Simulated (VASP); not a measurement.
# WS2 (Tungstenite): time-dependent DFT spectra

Which functionals bind an exciton in WS2 (Tungstenite)? The cell has space group P6_3/mmc. The start is a cell from a database of measured crystal structures.

Main program and level: VASP 6.6.1; LDA, no spin polarisation; plane waves and PAW (W, S), in the first sound run; inputs show where later runs differ.

The database entry behind the starting cell differs from later determinations by our own check (an axis about 1.4 % long against later determinations), so it need not match the best structure at ambient conditions.

## 1. Set-up

Symmetry: P6_3/mmc, No. 194, hexagonal system. The conventional cell has a = 3.180 Å, b = 3.180 Å, c = 12.500 Å, α = 90.00°, β = 90.00°, γ = 120.00°. Nearest to W lie 6 S at 2.41 Å. S has 3 W at 2.41 Å nearest. Farther neighbours and most contacts between anions are not listed.

## 2. Ground state at LDA

The orbitals come from a self-consistent LDA run. EDIFF is tight for accurate orbitals, and a narrow smearing avoids fractional occupations.

INCAR

```
SYSTEM = WS2
PREC = Accurate
ENCUT = 300
EDIFF = 1E-08
NELM = 100
ISMEAR = 0
SIGMA = 0.01
LREAL = .FALSE.
ALGO = Normal
GGA = CA
NBANDS = 24
LASPH = .TRUE.
LORBIT = 11
LWAVE = .TRUE.
LCHARG = .FALSE.
KPAR = 8
```

POSCAR

```
WS2
1.0
    3.1800000000      0.0000000000      0.0000000000
   -1.5900000000      2.7539607840      0.0000000000
    0.0000000000      0.0000000000     12.5000000000
W S
2 4
Direct
    0.6666666667      0.3333333333      0.7500000000
    0.3333333333      0.6666666667      0.2500000000
    0.6666666667      0.3333333333      0.3750000000
    0.3333333333      0.6666666667      0.8750000000
    0.6666666667      0.3333333333      0.1250000000
    0.3333333333      0.6666666667      0.6250000000
```

KPOINTS

```
Automatic mesh
0
Gamma
6 6 2
0 0 0
```

The projector-augmented-wave data sets are W and S (PBE family, release 64).

Run with:

```bash
mpirun -np 8 vasp_std
```

What it wrote:

```text
[banner, memory and clock lines left out]
running    8 mpi-ranks, on    1 nodes
 distrk:  each k-point on    1 cores,    8 groups
 distr:  one band on    1 cores,    1 groups

 POSCAR found type information on POSCAR W S
 POSCAR found :  2 types and       6 ions
|                                                                             |
|           W    W    AA    RRRRR   N    N  II  N    N   GGGG   !!!           |
|           W    W   A  A   R    R  NN   N  II  NN   N  G    G  !!!           |
|           W    W  A    A  R    R  N N  N  II  N N  N  G       !!!           |
|           W WW W  AAAAAA  RRRRR   N  N N  II  N  N N  G  GGG   !            |
|           WW  WW  A    A  R   R   N   NN  II  N   NN  G    G                |
|           W    W  A    A  R    R  N    N  II  N    N   GGGG   !!!           |
|                                                                             |
|     For optimal performance we recommend to set                             |
|       NCORE = 2 up to number-of-cores-per-socket                            |
|     NCORE specifies how many cores store one orbital (NPAR=cpu/NCORE).      |
|     This setting can greatly improve the performance of VASP for DFT.       |
|     The default, NCORE=1 might be grossly inefficient on modern             |
|     multi-core architectures or massively parallel machines. Do your        |
|     Unfortunately you need to use the default for GW and RPA                |
|     calculations (for HF NCORE is supported but not extensively tested      |
|     yet).                                                                   |
|                                                                             |

|                                                                             |
|               ----> ADVICE to this user running VASP <----                  |
|                                                                             |
|     You enforced a specific xc type in the INCAR file but a different       |
|     [... a line on the potential file left out ...]
|     I HOPE YOU KNOW WHAT YOU ARE DOING!                                     |
|                                                                             |

 LDA part: xc-table for (Slater(with rela. corr.)+CA(PZ))
 , standard interpolation
 POSCAR, INCAR and KPOINTS ok, starting setup
 FFT: planning ... GRIDC
 FFT: planning ... GRID_SOFT
 FFT: planning ... GRID
 WAVECAR not read
 entering main loop
       N       E                     dE             d eps       ncg     rms          rms(c)
DAV:   1     0.118924926957E+03    0.11892E+03   -0.11760E+04   672   0.850E+02
DAV:   2    -0.464188549068E+02   -0.16534E+03   -0.16004E+03   944   0.212E+02
DAV:   3    -0.553447729175E+02   -0.89259E+01   -0.88648E+01   912   0.513E+01
DAV:   4    -0.555096436551E+02   -0.16487E+00   -0.16443E+00   920   0.775E+00
DAV:   5    -0.555138405066E+02   -0.41969E-02   -0.41932E-02   888   0.990E-01    0.440E+01
DAV:   6    -0.531202660563E+02    0.23936E+01   -0.10818E+01   984   0.155E+01    0.195E+01
DAV:   7    -0.528373735298E+02    0.28289E+00   -0.36715E+00   904   0.106E+01    0.960E+00
DAV:   8    -0.526728522040E+02    0.16452E+00   -0.49732E-01   936   0.432E+00    0.161E+00
DAV:   9    -0.526664143081E+02    0.64379E-02   -0.85942E-02   920   0.154E+00    0.514E-01
DAV:  10    -0.526647897631E+02    0.16245E-02   -0.14562E-02   960   0.671E-01    0.378E-01
DAV:  11    -0.526647365595E+02    0.53204E-04   -0.19305E-03   944   0.249E-01    0.122E-01
DAV:  12    -0.526646216950E+02    0.11486E-03   -0.39955E-04   976   0.123E-01    0.556E-02
DAV:  13    -0.526646193094E+02    0.23856E-05   -0.43403E-05   880   0.340E-02    0.147E-02
DAV:  14    -0.526646187256E+02    0.58379E-06   -0.36709E-06  1016   0.101E-02    0.333E-03
DAV:  15    -0.526646187014E+02    0.24288E-07   -0.38820E-07   896   0.406E-03    0.636E-03
DAV:  16    -0.526646186829E+02    0.18500E-07   -0.69492E-08   872   0.128E-03    0.163E-03
DAV:  17    -0.526646186803E+02    0.25648E-08   -0.21139E-08   672   0.758E-04
   1 F= -.52664619E+02 E0= -.52664619E+02  d E =-.106639E-29
 writing wavefunctions
```

It took 2.4 s on 8 MPI ranks of AMD EPYC 9R45, shared host; peak memory 1.1 GiB; 14 s of CPU time.

Lines that name or quote the potential files are left out of all logs, and their timing lines are given in words.

OUTCAR, selected parts (step 2):

```text
ion  position               nearest neighbor table
   1  0.667  0.333  0.750-   4 2.41   6 2.41   4 2.41   6 2.41   4 2.41   6 2.41
   2  0.333  0.667  0.250-   3 2.41   5 2.41   3 2.41   5 2.41   3 2.41   5 2.41
   3  0.667  0.333  0.375-   2 2.41   2 2.41   2 2.41
   4  0.333  0.667  0.875-   1 2.41   1 2.41   1 2.41
   5  0.667  0.333  0.125-   2 2.41   2 2.41   2 2.41
   6  0.333  0.667  0.625-   1 2.41   1 2.41   1 2.41

  LATTYP: Found a hexagonal cell.
 ALAT       =     3.1800000000
 C/A-ratio  =     3.9308176101

 Subroutine GETGRP returns: Found 24 space group operations
 (whereof 12 operations were pure point group operations)

The static configuration has the point symmetry D_3d.
 The point group associated with its full space group is D_6h.

 Found     14 irreducible k-points:

   k-points           NKPTS =     14   k-points in BZ     NKDIM =     14   number of bands    NBANDS=     24

   dimension x,y,z NGX =    18 NGY =   18 NGZ =   72
   dimension x,y,z NGXF=    36 NGYF=   36 NGZF=  144

   ENCUT  =  300.0 eV  22.05 Ry    4.70 a.u.   4.49  4.49 17.65*2*pi/ulx,y,z

   NELECT =      36.0000    total number of electrons

 k-points in reciprocal lattice and weights: Automatic mesh
   0.00000000  0.00000000  0.00000000       0.014
   0.16666667  0.00000000  0.00000000       0.083
   0.33333333  0.00000000  0.00000000       0.083
   0.50000000  0.00000000  0.00000000       0.042
   0.16666667  0.16666667  0.00000000       0.083
   0.33333333  0.16666667  0.00000000       0.167
   0.33333333  0.33333333  0.00000000       0.028
   0.00000000  0.00000000  0.50000000       0.014
   0.16666667  0.00000000  0.50000000       0.083
[...]
0.33333333  0.16666667  0.50000000       0.167
   0.33333333  0.33333333  0.50000000       0.028

 average (electrostatic) potential at core
       1 -39.9716       2 -39.9716       3 -86.0378       4 -86.0378       5 -86.0378
       6 -86.0378

 E-fermi :   5.9049

 k-point     1 :       0.0000    0.0000    0.0000
  band No.  band energies     occupation
    ...
     14       3.5828      2.00000
     15       3.5828      2.00000
     16       4.3285      2.00000
     17       4.6842      2.00000
     18       5.8278      2.00000
     19       8.0880      0.00000
     20       8.0882      0.00000
     21       8.0979      0.00000
     22       8.0981      0.00000
     23       8.1956      0.00000
    ...

 k-point     2 :       0.1667    0.0000    0.0000
  band No.  band energies     occupation
    ...
     14       2.9861      2.00000
     15       3.5431      2.00000
     16       4.4115      2.00000
     17       4.6224      2.00000
     18       5.0162      2.00000
     19       7.3746      0.00000
     20       7.8346      0.00000
     21       7.9022      0.00000
     22       8.0340      0.00000
     23       8.0575      0.00000
    ...

 k-point     3 :       0.3333    0.0000    0.0000
  band No.  band energies     occupation
    ...
     14       3.5401      2.00000
     15       3.6124      2.00000
     16       3.6431      2.00000
     17       3.8378      2.00000
     18       4.0960      2.00000
     19       7.4593      0.00000
     20       7.6667      0.00000
     21       7.8074      0.00000
     22       8.2063      0.00000
     23       8.5380      0.00000
    ...

  Total       -4.2519158     -4.2519158     -2.7469272      0.0000000      0.0000000      0.0000000
  in kB      -62.2300796    -62.2300796    -40.2034056      0.0000000      0.0000000      0.0000000
  external PRESSURE =     -54.8878550 kB  Pullay stress =       0.0000000 kB

  energy-cutoff  :      300.00
  volume of cell :      109.47
      direct lattice vectors                 reciprocal lattice vectors
     3.180000000  0.000000000  0.000000000     0.314465409  0.181556688  0.000000000
    -1.590000000  2.753960784  0.000000000     0.000000000  0.363113377  0.000000000
     0.000000000  0.000000000 12.500000000     0.000000000  0.000000000  0.080000000

 POSITION                                       TOTAL-FORCE (eV/Angst)
 -----------------------------------------------------------------------------------
      1.59000      0.91799      9.37500        -0.000000      0.000000      0.000000
     -0.00000      1.83597      3.12500        -0.000000     -0.000000      0.000000
      1.59000      0.91799      4.68750         0.000000     -0.000000     -0.257715
     -0.00000      1.83597     10.93750         0.000000     -0.000000     -0.257715
      1.59000      0.91799      1.56250         0.000000      0.000000      0.257715
     -0.00000      1.83597      7.81250        -0.000000      0.000000      0.257715
 -----------------------------------------------------------------------------------
    total drift:                               -0.000000      0.000000     -0.000000

  FREE ENERGIE OF THE ION-ELECTRON SYSTEM (eV)
  ---------------------------------------------------
  free  energy   TOTEN  =       -52.6646186803 eV

  energy  without entropy=      -52.6646186803  energy(sigma->0) =      -52.66461868

 total charge
# of ion       s       p       d       tot
------------------------------------------
    1        0.553   0.694   4.392   5.639
    2        0.553   0.694   4.392   5.639
    3        1.349   2.334   0.000   3.683
    4        1.349   2.334   0.000   3.683
    5        1.349   2.334   0.000   3.683
    6        1.349   2.334   0.000   3.683
--------------------------------------------------
tot          6.501  10.724   8.785  26.010

[... 3 further parts left out ...]
```

The gap is read on the k-mesh alone, so it is an upper bound where the band edges lie off the mesh. The PAW data sets were made with PBE, though LDA sets exist; this is a small mismatch. The data set W keeps the semicore shell frozen, which is cheaper and a little less accurate.

A gap read on the k-mesh alone can miss the band edges.

Numbers from this step:

| Quantity | Value |
| --- | --- |
| free energy (TOTEN) | -52.6646 eV |
| Fermi energy | 5.905 eV |
| pressure | -5.489 GPa |
| gap on the k-mesh | 0.9905 eV |
| least direct gap on the k-mesh | 1.727 eV |

## 3. Empty bands, functional LDA

ALGO = Exact diagonalises the converged Hamiltonian in one step, and LOPTICS writes the k-derivatives of the orbitals (WAVEDER), which give the transition dipoles.

INCAR

```
SYSTEM = WS2
PREC = Accurate
ENCUT = 300
ISMEAR = 0
SIGMA = 0.01
LREAL = .FALSE.
GGA = CA
NBANDS = 40
LASPH = .TRUE.
ALGO = Exact
NELM = 1
LWAVE = .TRUE.
LCHARG = .FALSE.
LOPTICS = .TRUE.
NEDOS = 1000
CSHIFT = 0.1
```

POSCAR is that of step 2.

KPOINTS is that of step 2.

Run with:

```bash
mpirun -np 8 vasp_std
```

What it wrote:

```text
[banner, memory and clock lines left out]
running    8 mpi-ranks, on    1 nodes
 distrk:  each k-point on    8 cores,    1 groups
 distr:  one band on    1 cores,    8 groups

 POSCAR found type information on POSCAR W S
 POSCAR found :  2 types and       6 ions
 [... a notice as in an earlier step ...]

 [... a notice as in an earlier step ...]

 LDA part: xc-table for (Slater(with rela. corr.)+CA(PZ))
 , standard interpolation
 found WAVECAR, reading the header
  number of bands has changed, file:    24 present:    40
  trying to continue reading WAVECAR, but it might fail
 POSCAR, INCAR and KPOINTS ok, starting setup
 FFT: planning ... GRIDC
 FFT: planning ... GRID_SOFT
 FFT: planning ... GRID
 reading WAVECAR
 random initialization beyond band           24
 the WAVECAR file was read successfully
 initial charge from wavefunction
 entering main loop
       N       E                     dE             d eps       ncg     rms          rms(c)
DIA:   1    -0.526646186984E+02   -0.52665E+02    0.00000E+00     0   0.000E+00
   1 F= -.52664619E+02 E0= -.52664619E+02  d E =-.101589E-23
 writing wavefunctions
 optical routines
 imaginary and real dielectric function
 recalculating local potential from charge density
 direction            1
 direction            2
 direction            3
```

The job ended after 8 s (8 MPI ranks; peak memory 1.4 GiB; 58 s of CPU time).

Parts of OUTCAR (step 3):

```text
 Found     14 irreducible k-points:

   k-points           NKPTS =     14   k-points in BZ     NKDIM =     14   number of bands    NBANDS=     40

   NELECT =      36.0000    total number of electrons

 E-fermi :   5.8954

 k-point     1 :       0.0000    0.0000    0.0000
  band No.  band energies     occupation
    ...
     14       3.5827      2.00000
     15       3.5827      2.00000
     16       4.3285      2.00000
     17       4.6841      2.00000
     18       5.8277      2.00000
     19       8.0879      0.00000
     20       8.0879      0.00000
     21       8.0978      0.00000
     22       8.0978      0.00000
     23       8.1955      0.00000
    ...

 k-point     2 :       0.1667    0.0000    0.0000
  band No.  band energies     occupation
    ...
     14       2.9860      2.00000
     15       3.5431      2.00000
     16       4.4115      2.00000
     17       4.6224      2.00000
     18       5.0161      2.00000
     19       7.3746      0.00000
     20       7.8346      0.00000
     21       7.9021      0.00000
     22       8.0340      0.00000
     23       8.0575      0.00000
    ...

  Total       -4.2527849     -4.2527849     -2.7441876      0.0000000      0.0000000     -0.0000000
  in kB      -62.2427996    -62.2427996    -40.1633099      0.0000000      0.0000000     -0.0000000
  external PRESSURE =     -54.8829697 kB  Pullay stress =       0.0000000 kB

 POSITION                                       TOTAL-FORCE (eV/Angst)
 -----------------------------------------------------------------------------------
      1.59000      0.91799      9.37500         0.000000     -0.000000      0.000000
     -0.00000      1.83597      3.12500         0.000000     -0.000000      0.000000
      1.59000      0.91799      4.68750        -0.000000      0.000000     -0.257759
     -0.00000      1.83597     10.93750         0.000000      0.000000     -0.257759
      1.59000      0.91799      1.56250        -0.000000     -0.000000      0.257759
     -0.00000      1.83597      7.81250         0.000000     -0.000000      0.257759
 -----------------------------------------------------------------------------------
    total drift:                               -0.000000      0.000000     -0.000000

  FREE ENERGIE OF THE ION-ELECTRON SYSTEM (eV)
  ---------------------------------------------------
  free  energy   TOTEN  =       -52.6646186984 eV

  energy  without entropy=      -52.6646186984  energy(sigma->0) =      -52.66461870

 plasma frequency squared (from intraband transitions) (eV^2)
  --------------------------------------------------------------------------------------
       0.000       0.000       0.000
      -0.000       0.000       0.000
       0.000       0.000       0.000

[... 8 parts as in an earlier step ...]

[... 5 further parts left out ...]
```

WAVECAR now holds 40 bands for 36 electrons. Its independent-particle dielectric tensor has xx, yy, zz = 15.3, 15.3, 8.9 on this mesh, which isn't tested for convergence in mesh or bands and lacks local fields.

[end of part 1 of 4]

[Lines on the potential files, build, host, timing and source positions are cut from VASP's logs without a mark.]

[Logs are printed without paths, hosts, clocks, repeated set-up lines and the standing remarks that a program may print on its own settings, such as how far it seeks lower states.]

[Hosts, paths, dates, database ids (printed as entryN), source tags and the programs' standing remarks are cut or masked in the printed files.]

[Pressures printed for these runs are not shown converged in the cutoff: they can be off by several GPa and have the wrong sign.]

[In band tables of VASP the shares of atoms and orbitals are scaled to a sum of 1 inside the atoms' spheres.]
